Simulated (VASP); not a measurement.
Given:

```yaml
crystal:
  lattice:
    - [3.12704, 0.00000, 0.00000]
    - [0.00000, 3.12704, 0.00000]
    - [0.00000, 0.00000, 3.12704]
  atoms:
    - { symbol: Zn, position: [0.50000, 0.50000, 0.50000] }
    - { symbol: Au, position: [0.00000, 0.00000, 0.00000] }
```

These are PBEsol GGA, VASP's PBE PAW potentials (set 64) (plane waves; VASP) values and carry that method's errors. Run with 480 eV cut-off, 12×12×12 Γ-centred mesh, first-order Methfessel-Paxton smearing of 0.10 eV, potentials Zn Au.

Stress in GPa, positive for a compressed cell; the cube axes lie along x, y and z, and the ions stay on their sites.

```json
[
 {"strain": "none", "σxx": "0.33", "σyy": "0.33", "σzz": "0.33"},
 {"strain": "εxx = -1.5 %, εyy = -1.5 %, εzz = -1.5 %", "σxx": "7.76", "σyy": "7.76", "σzz": "7.76"},
 {"strain": "εzz = +1.5 %", "σxx": "-1.61", "σyy": "-1.61", "σzz": "-1.92"},
 {"strain": "εzz = -0.5 %", "σxx": "1.02", "σyy": "1.02", "σzz": "1.18"}
]
```

Problem. Fit C11 and C12 to these rows, and predict the stress for εxx = +3.0 %, εzz = +3.0 %.

Solution. Least squares on Δσ_i = −C11 ε_i − C12 (ε_j + ε_k) over all components shown gives C11 = 177 GPa and C12 = 155 GPa, and so σxx, σyy, σzz = -9.61, -8.96, -9.61 GPa. The run gave -7.33, -5.98, -7.33 GPa; the difference is mostly non-linear. The row compressed along all three axes, where the crystal is stiffer, dominates the fit and has no stretched counterpart, so both fitted constants are too high for the unstrained cell; the two uniaxial rows alone give lower ones.

Left out are shears, moved atoms, failed runs and, from the fit, strains over 2.5 %.

The compound is AuZn in the CsCl type structure. The electron count is odd and the run is not spin-polarised, which forces a metal.
